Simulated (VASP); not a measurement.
Method: r2SCAN meta-GGA, VASP's PBE PAW potentials (set 64) (plane waves; VASP).

The input files of a VASP run:

INCAR:
```
# general
SYSTEM =Pd
PREC   =Accurate
ENCUT  =400
LREAL  =.FALSE.
LASPH  =.TRUE.

# electronic loop
EDIFF  =1E-6
NELM   =100
ALGO   =Normal
LMAXMIX=4
LMIXTAU=.TRUE.

# smearing
ISMEAR =1
SIGMA  =0.1

# functional
METAGGA=R2SCAN

# ions
IBRION =2
NSW    =60
ISIF   =3
EDIFFG =-0.01

# output
LWAVE  =.FALSE.
LCHARG =.FALSE.
```

**POSCAR**
```
Pd
1.0
  2.7559430000   0.0000000000   0.0000000000
 -1.3779720000   2.3867170000   0.0000000000
  0.0000000000   0.0000000000   4.4745330000
Pd
2
Direct
  0.3333330000   0.6666670000   0.2500000000
  0.6666670000   0.3333330000   0.7500000000
```

KPOINTS:
```
Automatic mesh
0
Gamma
14 14 8
0 0 0
```

POTCAR, in this order: Pd (PBE.64 set). Program: vasp_std.

Output

OUTCAR:
```
 ion  position               nearest neighbor table
   1  0.333  0.667  0.250-   2 2.75   2 2.75   2 2.75   2 2.75   2 2.75   2 2.75
   2  0.667  0.333  0.750-   1 2.75   1 2.75   1 2.75   1 2.75   1 2.75   1 2.75
  LATTYP: Found a hexagonal cell.
 ALAT       =     2.7559430000
 C/A-ratio  =     1.6235941745
 Subroutine PRICEL returns:
 Original cell was already a primitive cell.
 Subroutine GETGRP returns: Found 24 space group operations
The static configuration has the point symmetry D_3d.
 The point group associated with its full space group is D_6h.
The dynamic configuration has the point symmetry D_3d.
 Subroutine INISYM returns: Found 24 space group operations
 Subroutine IBZKPT returns following result:
 Found    120 irreducible k-points:

 Following reciprocal coordinates:
            Coordinates               Weight
  0.000000  0.000000  0.000000      1.000000
  0.071429 -0.000000  0.000000      6.000000
  0.142857  0.000000  0.000000      6.000000
  0.214286  0.000000  0.000000      6.000000
  0.285714  0.000000  0.000000      6.000000
  0.357143  0.000000  0.000000      6.000000
  0.428571  0.000000  0.000000      6.000000
...
```

OSZICAR:
```
       N       E                     dE             d eps       ncg     rms          rms(c)
DAV:   1     0.538998314770E+02    0.53900E+02   -0.94966E+03  3368   0.118E+03
DAV:   2    -0.505800856238E+02   -0.10448E+03   -0.99997E+02  3534   0.264E+02
DAV:   3    -0.519621981721E+02   -0.13821E+01   -0.13714E+01  4044   0.356E+01
DAV:   4    -0.519720309521E+02   -0.98328E-02   -0.98319E-02  3970   0.276E+00
DAV:   5    -0.519722330734E+02   -0.20212E-03   -0.20212E-03  4170   0.422E-01    0.126E+01
DAV:   6    -0.458997481931E+02    0.60725E+01   -0.58559E+00  3420   0.286E+01    0.614E+00
DAV:   7    -0.456925911425E+02    0.20716E+00   -0.31751E-01  3432   0.619E+00    0.274E+00
DAV:   8    -0.459440859617E+02   -0.25149E+00   -0.76246E-01  3396   0.849E+00    0.245E+00
DAV:   9    -0.457435932819E+02    0.20049E+00   -0.27414E-01  3396   0.567E+00    0.211E-01
DAV:  10    -0.457973333986E+02   -0.53740E-01   -0.21319E-02  3546   0.153E+00    0.312E-01
DAV:  11    -0.457974203611E+02   -0.86963E-04   -0.31928E-03  4008   0.568E-01    0.273E-01
DAV:  12    -0.457949692002E+02    0.24512E-02   -0.72769E-04  3654   0.293E-01    0.234E-01
DAV:  13    -0.457967161193E+02   -0.17469E-02   -0.39398E-03  3600   0.680E-01    0.674E-02
DAV:  14    -0.457972575460E+02   -0.54143E-03   -0.17409E-04  3726   0.129E-01    0.844E-02
DAV:  15    -0.457972423110E+02    0.15235E-04   -0.16818E-04  3936   0.143E-01    0.402E-02
DAV:  16    -0.457972891194E+02   -0.46808E-04   -0.42201E-05  3654   0.668E-02    0.340E-02
DAV:  17    -0.457972645818E+02    0.24538E-04   -0.63224E-06  4098   0.288E-02    0.230E-02
DAV:  18    -0.457972615319E+02    0.30499E-05   -0.21819E-05  3582   0.515E-02    0.187E-03
DAV:  19    -0.457972583575E+02    0.31743E-05   -0.46860E-07  1794   0.661E-03    0.448E-04
DAV:  20    -0.457972587865E+02   -0.42897E-06   -0.68054E-08  1788   0.261E-03
   1 F= -.45797259E+02 E0= -.45796294E+02  d E =-.457973E+02
       N       E                     dE             d eps       ncg     rms          rms(c)
DAV:   1    -0.465596345192E+02   -0.76238E+00   -0.13082E+01  3462   0.409E+01    0.588E+00
DAV:   2    -0.457706601756E+02    0.78897E+00   -0.25360E+00  3438   0.169E+01    0.192E+00
DAV:   3    -0.457862004436E+02   -0.15540E-01   -0.34267E-02  3642   0.178E+00    0.132E+00
DAV:   4    -0.457679463505E+02    0.18254E-01   -0.68555E-02  3552   0.254E+00    0.706E-01
DAV:   5    -0.457933548224E+02   -0.25408E-01   -0.38844E-02  3396   0.209E+00    0.141E-01
DAV:   6    -0.457940164940E+02   -0.66167E-03   -0.79664E-04  3816   0.268E-01    0.374E-02
DAV:   7    -0.457939683282E+02    0.48166E-04   -0.33087E-04  3588   0.195E-01    0.352E-02
DAV:   8    -0.457941150824E+02   -0.14675E-03   -0.14449E-04  3492   0.139E-01    0.899E-03
DAV:   9    -0.457940813411E+02    0.33741E-04   -0.34402E-05  3462   0.732E-02    0.163E-03
DAV:  10    -0.457941017256E+02   -0.20384E-04   -0.85571E-07  2682   0.119E-02    0.102E-03
DAV:  11    -0.457940919966E+02    0.97290E-05   -0.20167E-07  1764   0.567E-03    0.662E-04
DAV:  12    -0.457940968140E+02   -0.48173E-05   -0.45767E-08  1740   0.246E-03    0.128E-04
DAV:  13    -0.457940944157E+02    0.23982E-05   -0.70831E-09  1740   0.102E-03    0.106E-04
DAV:  14    -0.457940948354E+02   -0.41964E-06   -0.10345E-09  1728   0.271E-04
   2 F= -.45794095E+02 E0= -.45792913E+02  d E =0.316395E-02
       N       E                     dE             d eps       ncg     rms          rms(c)
DAV:   1    -0.460249091369E+02   -0.23081E+00   -0.37224E+00  3456   0.216E+01    0.319E+00
DAV:   2    -0.458021221451E+02    0.22279E+00   -0.64826E-01  3438   0.894E+00    0.655E-01
DAV:   3    -0.458058206844E+02   -0.36985E-02   -0.80815E-03  3666   0.926E-01    0.484E-01
DAV:   4    -0.458050672376E+02    0.75345E-03   -0.14507E-02  3630   0.121E+00    0.321E-01
DAV:   5    -0.458083156633E+02   -0.32484E-02   -0.97124E-03  3462   0.104E+00    0.582E-02
DAV:   6    -0.458081225504E+02    0.19311E-03   -0.95265E-04  3678   0.340E-01    0.545E-02
DAV:   7    -0.458084656358E+02   -0.34309E-03   -0.12407E-04  3492   0.125E-01    0.335E-02
DAV:   8    -0.458084382399E+02    0.27396E-04   -0.47885E-05  3660   0.714E-02    0.970E-03
DAV:   9    -0.458084934967E+02   -0.55257E-04   -0.76541E-06  3486   0.334E-02    0.377E-03
DAV:  10    -0.458084875971E+02    0.58996E-05   -0.12930E-07  1818   0.424E-03    0.312E-03
DAV:  11    -0.458084914280E+02   -0.38309E-05   -0.54582E-08  1734   0.268E-03    0.238E-03
DAV:  12    -0.458084884518E+02    0.29761E-05   -0.34026E-07  1728   0.611E-03    0.248E-04
DAV:  13    -0.458084899228E+02   -0.14710E-05   -0.14688E-08  1734   0.123E-03    0.141E-04
DAV:  14    -0.458084894003E+02    0.52258E-06   -0.23383E-09  1722   0.469E-04
   3 F= -.45808489E+02 E0= -.45807406E+02  d E =-.112306E-01
       N       E                     dE             d eps       ncg     rms          rms(c)
DAV:   1    -0.458350945052E+02   -0.26605E-01   -0.12704E+00  3552   0.100E+01    0.940E-01
DAV:   2    -0.458103344106E+02    0.24760E-01   -0.23608E-02  3618   0.155E+00    0.329E-01
DAV:   3    -0.458135466817E+02   -0.32123E-02   -0.68643E-03  3516   0.696E-01    0.144E-01
DAV:   4    -0.458133846677E+02    0.16201E-03   -0.73207E-04  3510   0.263E-01    0.783E-02
DAV:   5    -0.458135125031E+02   -0.12784E-03   -0.32202E-04  3456   0.197E-01    0.239E-02
DAV:   6    -0.458135461050E+02   -0.33602E-04   -0.18749E-04  3708   0.133E-01    0.151E-02
DAV:   7    -0.458135647990E+02   -0.18694E-04   -0.81946E-06  3672   0.257E-02    0.727E-03
DAV:   8    -0.458135662629E+02   -0.14640E-05   -0.19163E-06  2596   0.145E-02    0.110E-03
DAV:   9    -0.458135802305E+02   -0.13968E-04   -0.62527E-07  1848   0.916E-03    0.464E-04
DAV:  10    -0.458135760511E+02    0.41794E-05   -0.65335E-08  1722   0.252E-03    0.300E-04
DAV:  11    -0.458135767340E+02   -0.68284E-06   -0.91365E-09  1722   0.842E-04
   4 F= -.45813577E+02 E0= -.45812581E+02  d E =-.508733E-02
       N       E                     dE             d eps       ncg     rms          rms(c)
DAV:   1    -0.458192402958E+02   -0.56642E-02   -0.28511E-01  3564   0.476E+00    0.447E-01
DAV:   2    -0.458135734458E+02    0.56669E-02   -0.54551E-03  3600   0.744E-01    0.157E-01
DAV:   3    -0.458143141378E+02   -0.74069E-03   -0.15313E-03  3570   0.331E-01    0.655E-02
DAV:   4    -0.458142569564E+02    0.57181E-04   -0.16985E-04  3516   0.126E-01    0.358E-02
DAV:   5    -0.458143088827E+02   -0.51926E-04   -0.74770E-05  3486   0.950E-02    0.119E-02
DAV:   6    -0.458143007623E+02    0.81204E-05   -0.42759E-05  3678   0.639E-02    0.708E-03
DAV:   7    -0.458143064125E+02   -0.56502E-05   -0.17803E-06  3114   0.120E-02    0.354E-03
DAV:   8    -0.458143064377E+02   -0.25214E-07   -0.48486E-07  1722   0.708E-03
   5 F= -.45814306E+02 E0= -.45813385E+02  d E =-.581704E-02
```

### OUTCAR
```
------------------------ aborting loop because EDIFF is reached ----------------------------------------
  FORCE on cell =-STRESS in cart. coord.  units (eV):
  Direction    XX          YY          ZZ          XY          YZ          ZX
  --------------------------------------------------------------------------------------
  Total       -0.0150551     -0.0150551      0.0121868      0.0000000     -0.0000000     -0.0000000
  in kB       -0.8033305     -0.8033307      0.6502829      0.0000002     -0.0000000     -0.0000000
  external PRESSURE =      -0.3187928 kB  Pullay stress =       0.0000000 kB
  volume of cell :       30.03
      direct lattice vectors                 reciprocal lattice vectors
     2.743892005  0.000000003  0.000000000     0.364445830  0.210412944  0.000000000
    -1.371946498  2.376280526  0.000000000    -0.000000000  0.420825735 -0.000000000
    -0.000000000  0.000000000  4.605056093    -0.000000000 -0.000000000  0.217152621
 POSITION                                       TOTAL-FORCE (eV/Angst)
 -----------------------------------------------------------------------------------
     -0.00000      1.58419      1.15126        -0.000000      0.000000      0.000000
      1.37195      0.79209      3.45379         0.000000     -0.000000      0.000000
 -----------------------------------------------------------------------------------
    total drift:                               -0.000115      0.000066     -0.000031
  FREE ENERGIE OF THE ION-ELECTRON SYSTEM (eV)
  ---------------------------------------------------
  free  energy   TOTEN  =       -45.8143064377 eV

  energy  without entropy=      -45.8115425127  energy(sigma->0) =      -45.81338513

 reached required accuracy - stopping structural energy minimisation
```
(Selected blocks of OUTCAR.)

CONTCAR:
```
Pd
   1.00000000000000
     2.7438920053528353    0.0000000026183224    0.0000000000000000
    -1.3719464982225189    2.3762805264722120    0.0000000000000000
    -0.0000000000000000    0.0000000000000000    4.6050560934747828
  Pd
     2
Direct
     0.3333330000000032    0.6666669999999968    0.2500000000000000
     0.6666669999999968    0.3333330000000032    0.7500000000000000
```

**OUTCAR**
```
 val. band max:        9.3222244334   @ k =   0.2143   0.2143   0.2500

 cond. band min:       9.3281036541   @ k =   0.4286   0.0000   0.5000


 Fermi energy:         9.3229885924

 k-point     1 :       0.0000    0.0000    0.0000
  band No.  band energies     occupation
      1       2.2670      2.00000
      2       4.0177      2.00000
      3       6.3339      2.00000
      4       6.5601      2.00000
      5       6.5601      2.00000
      6       6.9024      2.00000
      7       6.9024      2.00000
      8       7.6550      2.00000
      9       7.6550      2.00000
     10       9.0573      2.00112
     11       9.0573      2.00112
     12      10.4150     -0.00000
     13      16.4590      0.00000
     14      27.3790      0.00000

 k-point     2 :       0.0714   -0.0000    0.0000
  band No.  band energies     occupation
      1       2.4393      2.00000
      2       4.1412      2.00000
      3       6.2412      2.00000
      4       6.6352      2.00000
      5       6.6751      2.00000
      6       6.8472      2.00000
      7       7.0092      2.00000
      8       7.5224      2.00000
      9       7.5841      2.00000
     10       8.4166      2.00000
     11       9.0865      2.00415
     12      11.2688     -0.00000
     13      16.4646      0.00000
     14      27.4166      0.00000

 k-point     3 :       0.1429    0.0000    0.0000
  band No.  band energies     occupation
      1       2.9277      2.00000
      2       4.4541      2.00000
      3       6.0389      2.00000
      4       6.6378      2.00000
      5       6.9388      2.00000
      6       6.9873      2.00000
      7       7.0082      2.00000
      8       7.3170      2.00000
      9       7.4032      2.00000
     10       7.7858      2.00000
     11       9.1515      2.03582
     12      12.6891      0.00000
     13      16.4951      0.00000
     14      26.5841      0.00000

 k-point     4 :       0.2143    0.0000    0.0000
  band No.  band energies     occupation
...
```

Energy and stress use the plane-wave basis of the starting cell.

The structure was generated: Pd was put into the hcp type (P6_3/mmc), which need not be its known phase. This run relaxes it. Symmetry was kept, so distortions that lower it aren't found.
